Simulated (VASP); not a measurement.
Input:

```yaml
crystal:
  lattice:
    - [1.81048, -3.25322, 0.00000]
    - [1.81048, 3.25322, 0.00000]
    - [0.00000, 0.00000, 5.69948]
  atoms:
    - { symbol: Mn, position: [0.00000, 0.00000, 0.50000], spin: 3.6 }
    - { symbol: Mn, position: [0.00000, 0.00000, 0.00000], spin: 3.6 }
    - { symbol: As, position: [0.33333, 0.66667, 0.25000] }
    - { symbol: As, position: [0.69258, 0.35925, 0.75000] }
```

These are PBE GGA, VASP's PBE PAW potentials (set 64) (plane waves; VASP) values and carry that method's errors. Settings: 400 eV cut-off, 11×11×6 Γ-centred mesh, first-order Methfessel-Paxton smearing of 0.10 eV, potentials Mn_pv As.

Gaps are read on the run's mesh, which can miss a band edge. The moments were started parallel, and other spin orders were not tried in this run.

Q: Estimate the cell moment, energy per atom (σ→0), pressure, largest force, band gap (on the k-mesh) with the smallest direct gap where there is one.

A: 
```yaml
band gap (on the k-mesh): none (metal, semimetal or under 0.01 eV)
cell_moment: 6.14 μB
energy per atom (σ→0): -679.8 kJ/mol-atom
pressure: -3.31 GPa
largest_force: 0.687 eV/Å
```

Q: Give the moment on each site (PAW-sphere projection).

A: 
```json
[
 {"site": "Mn1", "moment (μB)": "3.14"},
 {"site": "Mn2", "moment (μB)": "3.14"},
 {"site": "As3", "moment (μB)": "-0.13"},
 {"site": "As4", "moment (μB)": "-0.13"}
]
```

Total energies compare only between runs with the same potentials, cut-off and functional.

The compound is MnAs in the NiAs type structure. The cell was not relaxed at this level, atoms are displaced from their ideal sites. The run is one of a series of settings (KPOINTS 11×11×6 Γ-centred mesh against the base run), some of them coarse on purpose.
